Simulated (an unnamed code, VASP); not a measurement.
# AlP (honeycomb AlP, 2 layers, AB stacking) in two plane-wave programs, part 2 of 2

Aim: how closely do two programs agree when they are given the same cell, functional and k mesh? Of the first pair: The structure shown is the start of the unnamed-code relaxation below; VASP solves that cell, so the two are compared at the walk's first step.

VASP 6.6.1 and the unnamed code.

So far: Set-up; the unnamed code: relaxation, PBE with D3(BJ); VASP: single point, PBE with D3(BJ), start cell, pair 1.

## (3) VASP: single point, PBE with D3(BJ), start cell, pair 1 (continued)

Level of this step: PBE with D3(BJ); plane waves and PAW (P, Al) (VASP).

Numbers of over 12 decimals in the logs are rounded to 6 here.

OUTCAR, selected parts (step 3):

```text
ion  position               nearest neighbor table
   1  0.667  0.333  0.425-   3 2.29   3 2.29   3 2.29
   2  0.000  0.000  0.564-   4 2.29   4 2.29   4 2.29
   3  0.333  0.667  0.436-   1 2.29   1 2.29   1 2.29
   4  0.667  0.333  0.575-   2 2.29   2 2.29   2 2.29

  LATTYP: Found a hexagonal cell.
 ALAT       =     3.9400000000
 C/A-ratio  =     6.5736040609

 Subroutine GETGRP returns: Found  6 space group operations
 (whereof  6 operations were pure point group operations)

The static configuration has the point symmetry C_3v.

 Found     19 irreducible k-points:

   k-points           NKPTS =     19   k-points in BZ     NKDIM =     19   number of bands    NBANDS=     14

   dimension x,y,z NGX =    28 NGY =   28 NGZ =  180
   dimension x,y,z NGXF=    56 NGYF=   56 NGZF=  360

   ENCUT  =  400.0 eV  29.40 Ry    5.42 a.u.   6.43  6.43 42.24*2*pi/ulx,y,z

   NELECT =      16.0000    total number of electrons

 k-points in reciprocal lattice and weights: Automatic mesh
   0.00000000  0.00000000  0.00000000       0.007
   0.08333333  0.00000000  0.00000000       0.042
   0.16666667 -0.00000000  0.00000000       0.042
   0.25000000  0.00000000  0.00000000       0.042
   0.33333333 -0.00000000  0.00000000       0.042
   0.41666667 -0.00000000  0.00000000       0.042
   0.50000000  0.00000000  0.00000000       0.021
   0.08333333  0.08333333  0.00000000       0.042
   0.16666667  0.08333333  0.00000000       0.083
[...]
0.33333333  0.25000000  0.00000000       0.083
   0.33333333  0.33333333  0.00000000       0.014

 dipolmoment           0.000000      0.000000     -0.085868 electrons x Angstroem

 average (electrostatic) potential at core
       1 -89.9378       2 -90.3724       3 -82.8629       4 -83.2868

 E-fermi :  -2.1151

 k-point     1 :       0.0000    0.0000    0.0000
  band No.  band energies     occupation
    ...
      4      -4.0980      2.00000
      5      -4.0497      2.00000
      6      -4.0497      2.00000
      7      -3.5926      2.00000
      8      -3.5926      2.00000
      9      -0.8875      0.00000
     10      -0.2584      0.00000
     11       0.9464      0.00000
     12       1.3336      0.00000
     13       1.3336      0.00000
    ...

 k-point     2 :       0.0833    0.0000    0.0000
  band No.  band energies     occupation
    ...
      4      -4.5944      2.00000
      5      -4.1454      2.00000
      6      -4.0713      2.00000
      7      -3.9438      2.00000
      8      -3.6796      2.00000
      9      -0.5504      0.00000
     10       0.1114      0.00000
     11       1.0177      0.00000
     12       1.2694      0.00000
     13       1.5743      0.00000
    ...

 k-point     3 :       0.1667   -0.0000    0.0000
  band No.  band energies     occupation
    ...
      4      -5.5267      2.00000
      5      -4.9644      2.00000
      6      -4.3788      2.00000
      7      -3.8955      2.00000
      8      -3.7799      2.00000
      9      -0.1832      0.00000
     10       0.3197      0.00000
     11       0.9832      0.00000
     12       1.6586      0.00000
     13       2.0000      0.00000
    ...

 Edisp (eV)   -0.73492

  Total      -1.47426    -1.47426    -0.56914    -0.00000     0.00000     0.00000
  in kB      -6.78362    -6.78362    -2.61884    -0.00000     0.00000     0.00000
  external pressure =       -5.40 kB  Pullay stress =        0.00 kB

  energy-cutoff  :      400.00
  volume of cell :      348.20
      direct lattice vectors                 reciprocal lattice vectors
     3.940000000  0.000000000  0.000000000     0.253807107  0.146535605  0.000000000
    -1.970000000  3.412140000  0.000000000     0.000000000  0.293071210  0.000000000
     0.000000000  0.000000000 25.900000000     0.000000000  0.000000000  0.038610039

 POSITION                                       TOTAL-FORCE (eV/Angst)
 -----------------------------------------------------------------------------------
      1.97000      1.13738     11.00000        -0.000000      0.000000      0.126584
      0.00000      0.00000     14.60000         0.000000     -0.000000      0.187298
     -0.00000      2.27476     11.30000         0.000000      0.000000      0.003239
      1.97000      1.13738     14.90000        -0.000000      0.000000     -0.317122
 -----------------------------------------------------------------------------------
    total drift:                                0.000000      0.000001     -0.000134

  FREE ENERGIE OF THE ION-ELECTRON SYSTEM (eV)
  ---------------------------------------------------
  free  energy   TOTEN  =       -19.4229188105 eV

  energy  without entropy=      -19.4229187782  energy(sigma->0) =      -19.42291879

 vacuum level on the upper side and lower side of the slab         1.768         2.924

 total charge
# of ion       s       p       d       tot
------------------------------------------
    1        1.016   1.562   0.000   2.578
    2        1.016   1.562   0.000   2.578
    3        0.415   0.359   0.000   0.774
    4        0.415   0.359   0.000   0.774
--------------------------------------------------
tot          2.862   3.842   0.000   6.704

[... 3 further parts left out ...]
```

## (4) Differences

Known differences besides the potentials themselves: the cutoff is 420 eV in the unnamed code and 400 eV in VASP. Total energies have different zeros and are not compared.

Forces (eV/Å; atoms numbered as in POSCAR):

```
atom       unnamed x, y, z          VASP x, y, z
  P1   0.000, 0.000, 0.126   0.000, 0.000, 0.127
  P2   0.000, 0.000, 0.187   0.000, 0.000, 0.187
 Al3   0.000, 0.000, 0.004   0.000, 0.000, 0.003
 Al4  0.000, 0.000, -0.317  0.000, 0.000, -0.317
```

The forces differ by 0.2 meV/Å r.m.s., which is 0.2 % of the r.m.s. force of 0.112 eV/Å (both taken over all components). Where the cell holds vacuum, a pressure given here is an average over it and none of the material.

## (5) the unnamed code: relaxation, PBE with D3(BJ)

This run makes the geometry at which the two programs are then compared.

The structure compared here is the end of the unnamed-code relaxation.

This is the run of step 2 again, met here at its other cell.

## (6) VASP: single point, PBE with D3(BJ), cell relaxed in part, pair 2

The same cell, functional, mesh and smearing now go to VASP, with its own data sets.

INCAR

```
SYSTEM = AlP
PREC = Accurate
ENCUT = 500
EDIFF = 1E-06
NELM = 120
ISMEAR = -1
SIGMA = 0.05
LREAL = .FALSE.
ALGO = Normal
GGA = PE
IVDW = 12
NBANDS = 14
LORBIT = 11
LWAVE = .FALSE.
LCHARG = .FALSE.
ISIF = 2
LDIPOL = .TRUE.
IDIPOL = 3
DIPOL = 0.5 0.5 0.5
LVHAR = .TRUE.
LASPH = .TRUE.
GGA_COMPAT = .FALSE.
EFERMI = MIDGAP
NELMDL = -8
```

POSCAR

```
AlP
1.0
    3.8484237546      0.0000000000      0.0000000000
   -1.9242118773      3.3328327360      0.0000000000
    0.0000000000      0.0000000000     25.9000000000
P Al
2 2
Direct
    0.6666666667      0.3333333333      0.4355486070
    0.0000000000      0.0000000000      0.5656909094
    0.3333333333      0.6666666667      0.4606946197
    0.6666666667      0.3333333333      0.5380658639
```

KPOINTS

```
Automatic mesh
0
Gamma
12 12 1
0 0 0
```

PAW data sets: P and Al (PBE family, release 64).

Command:

```bash
$ mpirun -np 1 vasp_std
```

The program printed:

```text
[... set-up lines as in an earlier step ...]
 entering main loop
       N       E                     dE             d eps       ncg     rms          rms(c)
DAV:   1     0.906400682330E+02    0.90640E+02   -0.44722E+03   532   0.745E+02
DAV:   2    -0.878488483539E+01   -0.99425E+02   -0.92862E+02   886   0.133E+02
DAV:   3    -0.195083140173E+02   -0.10723E+02   -0.10518E+02   724   0.487E+01
DAV:   4    -0.199137432555E+02   -0.40543E+00   -0.40440E+00   696   0.121E+01
[...]
DAV:  24    -0.190801005830E+02   -0.35114E-05   -0.91967E-08   548   0.978E-04    0.572E-04
DAV:  25    -0.190801039640E+02   -0.33810E-05   -0.17847E-07   526   0.980E-04    0.205E-04
DAV:  26    -0.190801042420E+02   -0.27799E-06   -0.17275E-08   548   0.390E-04
   1 F= -.19965099E+02 E0= -.19965091E+02  d E =-.162778E-04
```

From OUTCAR (step 6):

```text
 Edisp (eV)   -0.88499

  Total      -0.06392    -0.06392    -0.03259     0.00000     0.00000     0.00000
  in kB      -0.30830    -0.30830    -0.15717     0.00000     0.00000     0.00000
  external pressure =       -0.26 kB  Pullay stress =        0.00 kB

 POSITION                                       TOTAL-FORCE (eV/Angst)
 -----------------------------------------------------------------------------------
      1.92421      1.11094     11.28071        -0.000000      0.000000      0.007225
      0.00000      0.00000     14.65139         0.000000      0.000000     -0.002508
     -0.00000      2.22189     11.93199         0.000000     -0.000000      0.000501
      1.92421      1.11094     13.93591         0.000000     -0.000000     -0.005217
 -----------------------------------------------------------------------------------
    total drift:                               -0.000000      0.000000      0.000305

  FREE ENERGIE OF THE ION-ELECTRON SYSTEM (eV)
  ---------------------------------------------------
  free  energy   TOTEN  =       -19.9650990231 eV

  energy  without entropy=      -19.9650827453  energy(sigma->0) =      -19.96509088

[... 1 part as in an earlier step ...]

[... 2 further parts left out ...]
[key lines of the parts left out:]
E-fermi :  -2.8763
```

## (7) Side by side

What differs besides the data sets and the points named for the pairs above, as far as they apply: the cutoff is 420 eV in the unnamed code and 500 eV in VASP; the unnamed code's pressure holds a Pulay correction, VASP's none. Total energies have different zeros and are not compared.

Both answers:

```
              quantity  unnamed  VASP  difference
        pressure (GPa)    0.00  -0.03       +0.03
gap on the k mesh (eV)   0.907  0.918      -0.011
```

The largest component of a force difference here is 8 meV/Å. A gap on the mesh is an upper bound, since the band edges may lie between its points. Where the cell holds vacuum, a pressure given here is an average over it and none of the material.

## (8) What came out

```json
{"r.m.s. force difference (single point, PBE with D3(BJ), start cell, pair 1)": "0.23 meV/Å", "difference in gap on the k mesh (single point, PBE with D3(BJ), cell relaxed in part, pair 2)": "-0.011 eV"}
```

The difference in gap on the k mesh is -0.011 eV (single point, PBE with D3(BJ), cell relaxed in part, pair 2), within the 0.08 eV picked in this series as the mark of a large difference. How closely two codes agree says nothing of how well the functional describes the real material.

[Lines on the potential files, build, host, timing and source positions are cut from VASP's logs without a mark.]

[Logs are printed without paths, hosts, clocks, repeated set-up lines and the standing remarks that a program may print on its own settings, such as how far it seeks lower states.]

[Hosts, paths, dates, database ids (printed as entryN), source tags and the programs' standing remarks are cut or masked in the printed files.]

[VASP runs that did not converge can be left out without a line of their own.]
